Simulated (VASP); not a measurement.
Calculation: r2SCAN meta-GGA, VASP's PBE PAW potentials (set 64) (plane waves; VASP).

The input files of a VASP run:

**KPOINTS**
```
Automatic mesh
0
Gamma
7 7 1
0 0 0
```

POSCAR:
```
Pt3Ti(100) slab
26.7952150
  0.1464872930   0.0000000000   0.0000000000
  0.0000000000   0.1464872930   0.0000000000
  0.0000000000   0.0000000000   0.9999999903
Ti Pt
3 9
Cartesian
  0.0000000000   0.0000000000   0.3176444976
  0.1464872930   0.1464872930   0.4654378036
  0.1464872930   0.1464872930   0.6156506138
  0.0732436465   0.0732436465   0.3179721278
  0.1464872930   0.0732436465   0.3894671773
  0.0732436465   0.0000000000   0.3894671773
  0.0732436465   0.0732436465   0.4632742345
  0.1464872930   0.0732436465   0.5359511175
  0.0732436465   0.0000000000   0.5359511175
  0.0732436465   0.0732436465   0.6091802121
  0.1464872930   0.0732436465   0.6800019313
  0.0732436465   0.0000000000   0.6800019313
```

INCAR:
```
SYSTEM = Pt3Ti(100) slab
PREC = Normal
ENCUT = 400
EDIFF = 1E-6
NELM = 100
ALGO = Normal
LREAL = .FALSE.
LASPH = .TRUE.
ISMEAR = 1
SIGMA = 0.1
METAGGA = R2SCAN
LMIXTAU = .TRUE.
LMAXMIX = 6
LWAVE = .FALSE.
LCHARG = .FALSE.
NELMIN = 4
LDIPOL = .TRUE.
IDIPOL = 3
DIPOL = 0.5 0.5 0.5
LVHAR = .TRUE.
LORBIT = 11
```

POTCAR, in this order: Ti_sv Pt (PBE.64 set). Program: vasp_std. Read from the step before: WAVECAR.

The run wrote:

OSZICAR:
```
       N       E                     dE             d eps       ncg     rms          rms(c)
DAV:   1    -0.508935512857E+03   -0.50894E+03   -0.11611E-03  2312   0.196E-01    0.132E-01
DAV:   2    -0.508951676272E+03   -0.16163E-01   -0.39836E-02  2544   0.128E+00    0.896E-01
DAV:   3    -0.508936261781E+03    0.15414E-01   -0.41446E-02  2805   0.148E+00    0.325E-01
DAV:   4    -0.508935132166E+03    0.11296E-02   -0.29091E-03  2330   0.269E-01    0.358E-02
DAV:   5    -0.508935152756E+03   -0.20590E-04   -0.29004E-04  2136   0.878E-02    0.208E-02
DAV:   6    -0.508935164590E+03   -0.11833E-04   -0.37142E-05  1925   0.299E-02    0.156E-02
DAV:   7    -0.508935157570E+03    0.70200E-05   -0.87580E-06  1568   0.177E-02    0.140E-02
DAV:   8    -0.508935157679E+03   -0.10946E-06   -0.42307E-06  1245   0.143E-02
   1 F= -.50893516E+03 E0= -.50893397E+03  d E =-.357434E-02
```

OUTCAR:
```
------------------------ aborting loop because EDIFF is reached ----------------------------------------
  FORCE on cell =-STRESS in cart. coord.  units (eV):
  Direction    XX          YY          ZZ          XY          YZ          ZX
  --------------------------------------------------------------------------------------
  Total       -5.9426343     -5.9426343     -1.4278943      0.0000000      0.0000000     -0.0000000
  in kB      -23.0631140    -23.0631140     -5.5415979      0.0000000      0.0000000     -0.0000000
  external PRESSURE =     -17.2226086 kB  Pullay stress =       0.0000000 kB
  volume of cell :      412.83
      direct lattice vectors                 reciprocal lattice vectors
     3.925158512  0.000000000  0.000000000     0.254766781  0.000000000  0.000000000
     0.000000000  3.925158512  0.000000000     0.000000000  0.254766781  0.000000000
     0.000000000  0.000000000 26.795214739     0.000000000  0.000000000  0.037320097
 POSITION                                       TOTAL-FORCE (eV/Angst)
 -----------------------------------------------------------------------------------
      0.00000      0.00000      8.51135         0.000000     -0.000000      0.131224
      0.00000      0.00000     12.47151         0.000000      0.000000     -0.013927
      0.00000      0.00000     16.49649         0.000000     -0.000000      0.018679
      1.96258      1.96258      8.52013         0.000000      0.000000      0.046781
      0.00000      1.96258     10.43586         0.000000     -0.000000     -0.005259
      1.96258      0.00000     10.43586         0.000000     -0.000000     -0.005259
      1.96258      1.96258     12.41353         0.000000      0.000000     -0.074575
      0.00000      1.96258     14.36093         0.000000      0.000000     -0.012176
      1.96258      0.00000     14.36093        -0.000000      0.000000     -0.012176
      1.96258      1.96258     16.32311         0.000000     -0.000000      0.067988
      0.00000      1.96258     18.22080         0.000000      0.000000     -0.070651
      1.96258      0.00000     18.22080         0.000000     -0.000000     -0.070651
 -----------------------------------------------------------------------------------
    total drift:                               -0.000000     -0.000000      0.034755
  FREE ENERGIE OF THE ION-ELECTRON SYSTEM (eV)
  ---------------------------------------------------
  free  energy   TOTEN  =      -508.9351576791 eV

  energy  without entropy=     -508.9315833405  energy(sigma->0) =     -508.93396623

 total charge

# of ion       s       p       d       tot
------------------------------------------
    1        2.194   6.097   1.722  10.014
    2        2.202   6.155   1.733  10.091
    3        2.210   6.162   1.762  10.134
    4        0.722   0.464   8.074   9.261
    5        0.695   0.640   8.064   9.400
    6        0.695   0.640   8.064   9.400
    7        0.694   0.647   8.071   9.412
    8        0.689   0.640   8.067   9.397
    9        0.689   0.640   8.067   9.397
   10        0.694   0.642   8.087   9.422
   11        0.698   0.452   8.100   9.250
   12        0.698   0.452   8.100   9.250
--------------------------------------------------
tot         12.881  23.633  77.913 114.427
```
(Selected blocks of OUTCAR.)

This is a static run with the atoms held fixed. Its electronic loop converged, but forces of up to 0.13 eV/Å remain, so the slab is not fully relaxed.

The cell is a thin slab with vacuum, built from Pt3Ti (L1_2): (100) face.
